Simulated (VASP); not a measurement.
VASP runs on TiB2 (AlB2 type) share one base input (PBE GGA, plane waves, VASP's PBE PAW potentials (set 64)) and change the settings named in each case.

### KPOINTS
```
Automatic mesh
0
Gamma
10 10 9
0 0 0
```

**POSCAR**
```
TiB2
1
    1.5276560000    -2.6027400000     0.0000000000
    1.5276560000     2.6027400000     0.0000000000
    0.0000000000     0.0000000000     3.1789610000
Ti B
1 2
Direct
  0.0000000000   0.0000000000   0.0000000000
  0.3333330000   0.6666670000   0.5000000000
  0.6855250000   0.3521910000   0.5000000000
```

**INCAR**
```
ALGO = Normal
EDIFF = 1E-6
ENCUT = 520
GGA = PE
ISIF = 2
ISMEAR = 1
LASPH = .True.
LCHARG = .False.
LMAXMIX = 4
LREAL = .False.
LWAVE = .False.
NELM = 100
PREC = Accurate
SIGMA = 0.1
SYSTEM = TiB2
```

POTCAR, in this order: Ti_sv B (PBE.64 set). Program: vasp_std.

| change | pressure (GPa) | electronic steps |
|---|---|---|
| base run | 4.29 | 13 |
| EDIFF = 1E-2 | -3.72 | 9 |
| EDIFF = 1E-3 | 2.53 | 10 |
| EDIFF = 1E-4 | 4.87 | 11 |
| EDIFF = 1E-5 | 4.29 | 13 |
| EDIFF = 1E-8 | 4.26 | 17 |

At EDIFF = 1E-2 to 1E-4 the electronic loop stops before the stress has settled, so these pressures are not converged, and the one at 1E-2 even has the wrong sign. From 1E-5 on the pressure hardly changes.

Left out are runs that ran out of time, are held back, or changed the cell or the kind of run, fixed moments of cells without a moment, rows past the twelfth, gaps on odd meshes, pressures of charged cells and columns that move by less than the noise.

The compound is TiB2 in the AlB2 type structure. The cell was not relaxed at this level, it is distorted from the ideal structure.
